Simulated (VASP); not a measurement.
# YbCu4Au: structure and properties in VASP, part 5 of 12

Wanted: the relaxed cell of YbCu4Au and its properties. Left out of this account: 1 further run (vcrelax: its energy ran away). The start is a computed cell from the Materials Project.

VASP 6.6.1, plane waves and PAW; the level of theory is named at each step.

Still holding for the runs below: The k-mesh is coarse for a metal. DFT+U on an f shell has many metastable occupations, and no search among them was made. A U on the itinerant d states of such a compound is hard to justify; it moves the bands at the Fermi level.

So far. Step 3 (Magnetic order: antiferromagnetic within the cell): The energy lies -0.0 meV an atom from the first pattern, a difference of sampling, since both runs hold the same state. The moments fall under 0.1 μB, and the mesh shows no gap. Step 4 (Magnetic order: antiferromagnetic, q = (0, 0, 1/2)): The energy lies -3.1 meV an atom from the first pattern, a difference of sampling, since both runs hold the same state. The moments fall under 0.1 μB, and the mesh shows no gap.

## Step 5: Magnetic order: antiferromagnetic, q = (1/2, 1/2, 0)

Level of this step: LDA, DFT+U (Cu d 4 eV, Yb f 5 eV), spin-polarised from an antiferromagnetic start; plane waves and PAW (Yb, Cu, Au) (VASP).

Next, a pattern with opposite moments, which needs a doubled cell; q is given in the reciprocal vectors of the primitive cell.

Contents of INCAR:

```
SYSTEM = YbCu4Au
PREC = Accurate
ENCUT = 450
EDIFF = 1E-06
NELM = 150
ISMEAR = 1
SIGMA = 0.2
LREAL = .FALSE.
ALGO = Normal
GGA = CA
NBANDS = 103
ISPIN = 2
MAGMOM = 1 -1 0.6 -0.6 0.6 -0.6 0.6 -0.6 0.6 -0.6 0 0
LDAU = .TRUE.
LDAUTYPE = 2
LDAUL = 3 2 -1
LDAUU = 5 4 0
LDAUJ = 0 0 0
LDAUPRINT = 1
LASPH = .TRUE.
LMAXMIX = 6
AMIX = 0.2
BMIX = 1E-04
AMIX_MAG = 0.8
BMIX_MAG = 1E-04
LORBIT = 11
LWAVE = .FALSE.
LCHARG = .FALSE.
KPAR = 8
ISIF = 2
```

Contents of POSCAR:

```
YbCu4Au
1.0
    3.5332390000      3.5332390000      0.0000000000
   -3.5332390000      3.5332390000      0.0000000000
    0.0000000000      0.0000000000      7.0664780000
Yb Cu Au
2 8 2
Direct
    0.0000000000      0.0000000000      0.0000000000
    0.5000000000      0.5000000000      0.5000000000
    0.7501140000      0.0000000000      0.3750570000
    0.2501140000      0.5000000000      0.8750570000
    0.0000000000      0.2498860000      0.6249430000
    0.5000000000      0.7498860000      0.1249430000
    0.2498860000      0.0000000000      0.3750570000
    0.7498860000      0.5000000000      0.8750570000
    0.0000000000      0.7501140000      0.6249430000
    0.5000000000      0.2501140000      0.1249430000
    0.5000000000      0.0000000000      0.7500000000
    0.0000000000      0.5000000000      0.2500000000
```

Contents of KPOINTS:

```
Automatic mesh
0
Gamma
5 5 3
0 0 0
```

Potentials, in the order of the species: Yb, Cu and Au (PBE family, release 64).

The run is started by

```sh
$ mpirun -np 8 vasp_std
```

Output:

```text
[... set-up lines as in an earlier step ...]
 entering main loop
       N       E                     dE             d eps       ncg     rms          rms(c)
DAV:   1     0.177518139878E+04    0.17752E+04   -0.49691E+04  8434   0.785E+03
DAV:   2     0.502284357404E+03   -0.12729E+04   -0.11296E+04  7552   0.134E+03
DAV:   3     0.422125683749E+02   -0.46007E+03   -0.43217E+03  5168   0.373E+02
DAV:   4    -0.375580870087E+02   -0.79771E+02   -0.76041E+02  5642   0.162E+02
DAV:   5    -0.491908226930E+02   -0.11633E+02   -0.11457E+02  8032   0.735E+01    0.614E+02
DAV:   6    -0.502758749094E+02   -0.10851E+01   -0.80804E+01  9792   0.632E+02    0.904E+01
DAV:   7    -0.619984003646E+02   -0.11723E+02   -0.68172E+01  8336   0.334E+02    0.953E+01
DAV:   8    -0.530065725721E+02    0.89918E+01   -0.25168E+01  7944   0.545E+01    0.450E+01
DAV:   9    -0.460551832351E+02    0.69514E+01   -0.16452E+01  8704   0.957E+01    0.841E+01
DAV:  10    -0.454485231930E+02    0.60666E+00   -0.93283E+00  9608   0.215E+02    0.678E+01
DAV:  11    -0.461565048774E+02   -0.70798E+00   -0.46308E+00  9664   0.266E+01    0.513E+01
DAV:  12    -0.465198262565E+02   -0.36332E+00   -0.63545E+00  8458   0.834E+01    0.736E+01
DAV:  13    -0.477118844120E+02   -0.11921E+01   -0.23009E+00  8784   0.101E+02    0.618E+01
DAV:  14    -0.467788010276E+02    0.93308E+00   -0.84616E-01  7896   0.101E+02    0.380E+01
DAV:  15    -0.456532748122E+02    0.11255E+01   -0.44136E+00  7289   0.249E+02    0.854E+00
DAV:  16    -0.457105652565E+02   -0.57290E-01   -0.85370E-01  8080   0.780E+00    0.737E+00
DAV:  17    -0.457324127844E+02   -0.21848E-01   -0.14304E-01  9688   0.263E+00    0.821E+00
DAV:  18    -0.456991741423E+02    0.33239E-01   -0.15586E-01  8185   0.936E+00    0.401E+00
DAV:  19    -0.457024935502E+02   -0.33194E-02   -0.20860E-02  9256   0.957E-01    0.385E+00
DAV:  20    -0.457039360820E+02   -0.14425E-02   -0.22697E-03  9152   0.181E+00    0.294E+00
DAV:  21    -0.457074703747E+02   -0.35343E-02   -0.10382E-02  8712   0.571E+00    0.282E+00
DAV:  22    -0.457035573222E+02    0.39131E-02   -0.41974E-03  9432   0.453E+00    0.283E+00
DAV:  23    -0.457059071432E+02   -0.23498E-02   -0.55396E-03  8920   0.179E+00    0.198E+00
DAV:  24    -0.457087700769E+02   -0.28629E-02   -0.14530E-03  9680   0.131E+00    0.148E+00
DAV:  25    -0.457139615301E+02   -0.51915E-02   -0.27202E-03  8521   0.186E+00    0.166E+00
DAV:  26    -0.457139069747E+02    0.54555E-04   -0.70188E-04  9488   0.110E+00    0.154E+00
DAV:  27    -0.457137257292E+02    0.18125E-03   -0.29148E-04  8792   0.249E-01    0.167E+00
DAV:  28    -0.457135851743E+02    0.14055E-03   -0.12404E-04  8624   0.130E-01    0.165E+00
DAV:  29    -0.457136069222E+02   -0.21748E-04   -0.73673E-05  9008   0.274E-02    0.168E+00
DAV:  30    -0.457135780054E+02    0.28917E-04   -0.10471E-06  3624   0.231E-02    0.166E+00
[...]
DAV:  39    -0.457106442641E+02    0.33214E-04   -0.47983E-05  5712   0.942E-02    0.817E-01
DAV:  40    -0.457105434854E+02    0.10078E-03   -0.39917E-05  6296   0.169E-01    0.652E-01
DAV:  41    -0.457103956069E+02    0.14788E-03   -0.85165E-05  6810   0.399E-01    0.510E-01
DAV:  42    -0.457104339339E+02   -0.38327E-04   -0.85386E-05  9800   0.176E-01    0.301E-01
DAV:  43    -0.457104291267E+02    0.48072E-05   -0.77068E-06  5848   0.132E-01    0.264E-01
DAV:  44    -0.457104142504E+02    0.14876E-04   -0.76318E-06  5352   0.148E-01    0.261E-01
DAV:  45    -0.457103973513E+02    0.16899E-04   -0.18557E-05  6066   0.153E-01    0.198E-01
DAV:  46    -0.457103919392E+02    0.54120E-05   -0.27396E-05  5290   0.281E-01    0.826E-02
DAV:  47    -0.457103968765E+02   -0.49373E-05   -0.47731E-05  9352   0.109E-01    0.911E-02
DAV:  48    -0.457104002168E+02   -0.33403E-05   -0.11601E-05  4608   0.333E-02    0.131E-01
DAV:  49    -0.457103963080E+02    0.39088E-05   -0.60263E-06  5052   0.745E-02    0.121E-01
DAV:  50    -0.457103964356E+02   -0.12765E-06   -0.10449E-06  4022   0.766E-03
   1 F= -.45710396E+02 E0= -.45697190E+02  d E =-.396179E-01  mag=    -0.0000
```

The job ended after 2.2 min (8 MPI ranks of Intel Xeon 6975P-C (Granite Rapids), shared host; peak memory 3.4 GiB; 18 min of CPU time).

Parts of OUTCAR (step 5):

```text
   k-points           NKPTS =     12   k-points in BZ     NKDIM =     12   number of bands    NBANDS=    103

   ENCUT  =  450.0 eV  33.07 Ry    5.75 a.u.   8.64  8.64 12.22*2*pi/ulx,y,z

   NELECT =     158.0000    total number of electrons

atom =   1  type =  1  l = 3

 onsite density matrix

spin component  1

  0.9811  0.0000  0.0005  0.0000  0.0000 -0.0000 -0.0000
  0.0000  0.9826  0.0000 -0.0000 -0.0000 -0.0000 -0.0000
  0.0005  0.0000  0.9808 -0.0000 -0.0000 -0.0000 -0.0000
  0.0000 -0.0000 -0.0000  0.9817 -0.0000 -0.0000 -0.0000
  0.0000 -0.0000 -0.0000 -0.0000  0.9808 -0.0000 -0.0005
 -0.0000 -0.0000 -0.0000 -0.0000 -0.0000  0.9808 -0.0000
 -0.0000 -0.0000 -0.0000 -0.0000 -0.0005 -0.0000  0.9811

spin component  2

  0.9814  0.0000  0.0004  0.0000  0.0000 -0.0000 -0.0000
  0.0000  0.9827  0.0000 -0.0000 -0.0000 -0.0000 -0.0000
  0.0004  0.0000  0.9811 -0.0000 -0.0000 -0.0000 -0.0000
  0.0000 -0.0000 -0.0000  0.9819 -0.0000 -0.0000 -0.0000
  0.0000 -0.0000 -0.0000 -0.0000  0.9811 -0.0000 -0.0004
 -0.0000 -0.0000 -0.0000 -0.0000 -0.0000  0.9811 -0.0000
 -0.0000 -0.0000 -0.0000 -0.0000 -0.0004 -0.0000  0.9814

 occupancies and eigenvectors

  o =  0.9805  v = -0.0018  0.0000  0.0025 -0.0000  0.8183  0.0000  0.5747  0.0000  0.0000  0.0000  0.0000  0.0000  0.0000  0.0000      0.0000  0.0000  0.0000  0.0000  0.0000  0.0000  0.0000  0.0000  0.0000  0.0000  0.0000  0.0000  0.0000  0.0000
  o =  0.9805  v =  0.5747  0.0000 -0.8183 -0.0000  0.0025  0.0000  0.0018  0.0000  0.0000  0.0000  0.0000  0.0000  0.0000  0.0000      0.0000  0.0000  0.0000  0.0000  0.0000  0.0000  0.0000  0.0000  0.0000  0.0000  0.0000  0.0000  0.0000  0.0000
  o =  0.9808  v = -0.0000 -0.0000 -0.0000 -0.0000  0.0000 -1.0000  0.0000  0.0000  0.0000  0.0000  0.0000  0.0000  0.0000  0.0000      0.0000  0.0000  0.0000  0.0000  0.0000  0.0000  0.0000  0.0000  0.0000  0.0000  0.0000  0.0000  0.0000  0.0000
  o =  0.9808  v =  0.0000  0.0000  0.0000  0.0000  0.0000  0.0000  0.0000  0.5744  0.0000 -0.8185 -0.0000 -0.0034  0.0000 -0.0024      0.0000  0.0000  0.0000  0.0000  0.0000  0.0000  0.0000  0.0000  0.0000  0.0000  0.0000  0.0000  0.0000  0.0000
  o =  0.9808  v =  0.0000  0.0000  0.0000  0.0000  0.0000  0.0000  0.0000  0.0024  0.0000 -0.0034  0.0000  0.8185 -0.0000  0.5744      0.0000  0.0000  0.0000  0.0000  0.0000  0.0000  0.0000  0.0000  0.0000  0.0000  0.0000  0.0000  0.0000  0.0000
  o =  0.9811  v =  0.0000  0.0000  0.0000  0.0000  0.0000  0.0000  0.0000 -0.0000 -0.0000 -0.0000 -0.0000  0.0000 -1.0000 -0.0000      0.0000  0.0000  0.0000  0.0000  0.0000  0.0000  0.0000  0.0000  0.0000  0.0000  0.0000  0.0000  0.0000  0.0000
  o =  0.9815  v = -0.8183  0.0000 -0.5747  0.0000  0.0002  0.0000 -0.0003  0.0000  0.0000  0.0000  0.0000  0.0000  0.0000  0.0000      0.0000  0.0000  0.0000  0.0000  0.0000  0.0000  0.0000  0.0000  0.0000  0.0000  0.0000  0.0000  0.0000  0.0000
  o =  0.9815  v =  0.0003  0.0000  0.0002 -0.0000  0.5747  0.0000 -0.8183  0.0000  0.0000  0.0000  0.0000  0.0000  0.0000  0.0000      0.0000  0.0000  0.0000  0.0000  0.0000  0.0000  0.0000  0.0000  0.0000  0.0000  0.0000  0.0000  0.0000  0.0000
  o =  0.9817  v =  0.0000  0.0000  0.0000  0.0000  0.0000  0.0000  0.0000 -0.8186  0.0000 -0.5744  0.0000  0.0003  0.0000 -0.0004      0.0000  0.0000  0.0000  0.0000  0.0000  0.0000  0.0000  0.0000  0.0000  0.0000  0.0000  0.0000  0.0000  0.0000
  o =  0.9817  v =  0.0000  0.0000  0.0000  0.0000  0.0000  0.0000  0.0000  0.0004  0.0000  0.0003 -0.0000  0.5744  0.0000 -0.8186      0.0000  0.0000  0.0000  0.0000  0.0000  0.0000  0.0000  0.0000  0.0000  0.0000  0.0000  0.0000  0.0000  0.0000
  o =  0.9817  v =  0.0000 -0.0000  0.0000  1.0000  0.0000 -0.0000  0.0000  0.0000  0.0000  0.0000  0.0000  0.0000  0.0000  0.0000      0.0000  0.0000  0.0000  0.0000  0.0000  0.0000  0.0000  0.0000  0.0000  0.0000  0.0000  0.0000  0.0000  0.0000
[...]
o =  0.9352  v =  0.0000  0.0000  0.0000  0.0000  0.0000  0.4531  0.6223 -0.1420 -0.6223 -0.0000      0.0000  0.0000  0.0000  0.0000  0.0000  0.0000  0.0000  0.0000  0.0000  0.0000
  o =  0.9352  v = -0.4534 -0.6221  0.1424  0.6221 -0.0000  0.0000  0.0000  0.0000  0.0000  0.0000      0.0000  0.0000  0.0000  0.0000  0.0000  0.0000  0.0000  0.0000  0.0000  0.0000
  o =  0.9386  v =  0.0000  0.0000  0.0000  0.0000  0.0000  0.0000  0.3961 -0.0000  0.3961 -0.8284      0.0000  0.0000  0.0000  0.0000  0.0000  0.0000  0.0000  0.0000  0.0000  0.0000
  o =  0.9386  v =  0.0000 -0.3960 -0.0000 -0.3960  0.8284  0.0000  0.0000  0.0000  0.0000  0.0000      0.0000  0.0000  0.0000  0.0000  0.0000  0.0000  0.0000  0.0000  0.0000  0.0000
  o =  0.9389  v =  0.0000  0.0000  0.0000  0.0000  0.0000  0.4699 -0.2625 -0.8009  0.2625  0.0000      0.0000  0.0000  0.0000  0.0000  0.0000  0.0000  0.0000  0.0000  0.0000  0.0000
  o =  0.9389  v =  0.4697 -0.2628 -0.8008  0.2628 -0.0000  0.0000  0.0000  0.0000  0.0000  0.0000      0.0000  0.0000  0.0000  0.0000  0.0000  0.0000  0.0000  0.0000  0.0000  0.0000

 E-fermi :   6.1219

 spin component 1
 k-point     1 :       0.0000    0.0000    0.0000
  band No.  band energies     occupation
    ...
     74       5.3040      1.00000
     75       5.3082      1.00000
     76       5.3159      1.00000
     77       6.0489      0.78720
     78       6.0489      0.78720
     79       6.1528      0.37079
     80       6.1528      0.37079
     81       6.1639      0.32641
     82       6.2945     -0.00443
     83       7.4298     -0.00000
    ...

 k-point     2 :       0.2000    0.0000    0.0000
  band No.  band energies     occupation
    ...
     75       5.3109      1.00000
     76       5.3207      1.00000
     77       5.3683      1.00000
     78       5.9006      1.03294
     79       5.9181      1.02697
     80       6.1713      0.29776
     81       6.2686      0.02893
     82       6.8536     -0.00000
     83       8.4944     -0.00000
     84       8.6550     -0.00000
    ...

  Total       -8.3443823     -8.3443823     -7.6620651      0.0000000      0.0000000      0.0000000
  in kB      -75.7749640    -75.7749640    -69.5788715      0.0000000      0.0000000      0.0000000
  external PRESSURE =     -73.7095999 kB  Pullay stress =       0.0000000 kB

 POSITION                                       TOTAL-FORCE (eV/Angst)
 -----------------------------------------------------------------------------------
      0.00000      0.00000      0.00000         0.000000     -0.000000     -0.000000
      0.00000      3.53324      3.53324         0.000000     -0.000000     -0.000000
      2.65033      2.65033      2.65033         0.056104      0.056104      0.115134
     -0.88291      2.65033      6.18357         0.056104      0.056104      0.115134
     -0.88291      0.88291      4.41615         0.056104     -0.056104     -0.115134
     -0.88291      4.41615      0.88291         0.056104     -0.056104     -0.115134
      0.88291      0.88291      2.65033        -0.056104     -0.056104      0.115134
      0.88291      4.41615      6.18357        -0.056104     -0.056104      0.115134
     -2.65033      2.65033      4.41615        -0.056104      0.056104     -0.115134
      0.88291      2.65033      0.88291        -0.056104      0.056104     -0.115134
      1.76662      1.76662      5.29986         0.000000     -0.000000     -0.000000
     -1.76662      1.76662      1.76662         0.000000     -0.000000     -0.000000
 -----------------------------------------------------------------------------------
    total drift:                                0.000000      0.000000      0.000000

  FREE ENERGIE OF THE ION-ELECTRON SYSTEM (eV)
  ---------------------------------------------------
  free  energy   TOTEN  =       -45.7103964356 eV

  energy  without entropy=      -45.6707785183  energy(sigma->0) =      -45.69719046

 magnetization (x)
# of ion       s       p       d       f       tot
--------------------------------------------------
    1       -0.000   0.000   0.000  -0.000  -0.000
    2        0.000  -0.000  -0.000   0.000   0.000
    3       -0.000  -0.000  -0.000   0.000  -0.000
    4        0.000   0.000   0.000   0.000   0.000
    5       -0.000  -0.000  -0.000   0.000  -0.000
    6        0.000   0.000   0.000   0.000   0.000
    7       -0.000  -0.000  -0.000   0.000  -0.000
    8        0.000   0.000   0.000   0.000   0.000
    9       -0.000  -0.000  -0.000   0.000  -0.000
   10        0.000   0.000   0.000   0.000   0.000
   11        0.000   0.000   0.000   0.000   0.000
   12        0.000   0.000   0.000   0.000   0.000
--------------------------------------------------
tot          0.000   0.000   0.000   0.000   0.000

[... 15 further parts left out ...]
```

At this level the cell is under a tension of 7.4 GPa, so at these settings it is away from equilibrium.

This step gave:

| Quantity | Value |
| --- | --- |
| SCF cycles | 50 |
| irreducible k-points | 12 |
| symmetry operations | 8 |
| free energy (TOTEN) | -45.71 eV |
| energy at zero smearing | -45.70 eV |
| Fermi energy | 6.122 eV |
| pressure | -7.371 GPa |

Force by atom:

| atom | x (eV/Å) | y (eV/Å) | z (eV/Å) | size |
| --- | --- | --- | --- | --- |
| Yb1 | 0.000 | 0.000 | 0.000 | 0.000 |
| Yb2 | 0.000 | 0.000 | 0.000 | 0.000 |
| Cu3 | 0.056 | 0.056 | 0.115 | 0.140 |
| Cu4 | 0.056 | 0.056 | 0.115 | 0.140 |
| Cu5 | 0.056 | -0.056 | -0.115 | 0.140 |
| Cu6 | 0.056 | -0.056 | -0.115 | 0.140 |
| Cu7 | -0.056 | -0.056 | 0.115 | 0.140 |
| Cu8 | -0.056 | -0.056 | 0.115 | 0.140 |
| Cu9 | -0.056 | 0.056 | -0.115 | 0.140 |
| Cu10 | -0.056 | 0.056 | -0.115 | 0.140 |
| Au11 | 0.000 | 0.000 | 0.000 | 0.000 |
| Au12 | 0.000 | 0.000 | 0.000 | 0.000 |

The energy lies +2.5 meV an atom from the first pattern, a difference of sampling, since both runs hold the same state. The moments fall under 0.1 μB, and the mesh shows no gap.

## Step 6: The orders side by side

This step: collinear orders at LDA, DFT+U (Cu d 4 eV, Yb f 5 eV); plane waves and PAW (VASP 6.6.1).

Derived from the runs above.

Patterns, by row:

| start | atoms | energy less that of the first (meV/atom) | largest site moment (μB) | end state |
| --- | --- | --- | --- | --- |
| ferromagnetic | 6 | 0 | 0 | non-magnetic |
| antiferromagnetic within the cell | 6 | 0 | 0 | non-magnetic |
| antiferromagnetic, q = (0, 0, 1/2) | 12 | -3.1 | 0 | non-magnetic |
| antiferromagnetic, q = (1/2, 1/2, 0) | 12 | 2.5 | 0 | non-magnetic |

All patterns lost their moments. Runs that ended non-magnetic differ by up to 5.6 meV an atom among themselves, which is the error from the unlike meshes of the cells. The session goes on with moments started at or near zero.

(Part 5 of 12 ends here.)

[Lines on the potential files, build, host, timing and source positions are cut from VASP's logs without a mark.]

[Logs are printed without paths, hosts, clocks, repeated set-up lines and the standing remarks that a program may print on its own settings, such as how far it seeks lower states.]

[Hosts, paths, dates, database ids (printed as entryN), source tags and the programs' standing remarks are cut or masked in the printed files.]

[A measured line is paired with the nearest computed mode of its activity, which favours agreement.]

[In band tables of VASP the shares of atoms and orbitals are scaled to a sum of 1 inside the atoms' spheres.]
